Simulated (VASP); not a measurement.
H on the O site in a 80-atom supercell of Al₂O₃ (space group R-3c). Level of theory: HSE06 screened hybrid, VASP's PBE PAW potentials (set 64) (plane waves; VASP 6.6.1). Numerical set-up: PREC = Normal, LREAL = Auto, EDIFF = 1E-5, 400 eV cut-off, 1×1×1 Γ-centred mesh, Gaussian smearing of 0.050 eV, potentials Al O H.

The supercell is sampled at Γ alone, which is coarse: total energies, pressure and levels can be off, energies of defects by several tenths of an eV.

The cell is small, and no image-charge or alignment corrections are applied, so charged states are rough. Cells without a magnetic element ran without spin where the electron count is even or the host is a metal, so triplet states are missed. The geometries are those relaxed with PBE.

```json
[
 {"charge q": "+1", "E(defect, q) − E(host) (eV)": "-0.185"},
 {"charge q": "0", "E(defect, q) − E(host) (eV)": "11.394"}
]
```

In the host supercell the valence-band maximum lies at 4.532 eV and the gap is 7.74 eV.

### Question
With the elements' solids or diatomic molecules as reservoirs (μ(H) = -3.914 eV, μ(O) = -7.001 eV), what is the formation energy of the neutral defect?

### Answer
E_f = 11.394 − (-3.914) + (-7.001) = 8.31 eV.

### Question
Which of these charge states are stable as the Fermi level moves from the valence to the conduction band, and where are the transition levels above the valence-band maximum?

### Answer
With E_f(q) = E(q) − E(host) + q(E_VBM + E_F) + const, the lowest state runs +1 → 0, with ε(+1/0) = 7.05 eV. Negative states are not part of this set.

Runs of the series that failed, ran out of time, didn't relax or are held back are left out.

The cell's shape comes from a PBE relaxation. The neutral defect ran spin-polarised with one unpaired electron; the host and the +1 state ran without spin.
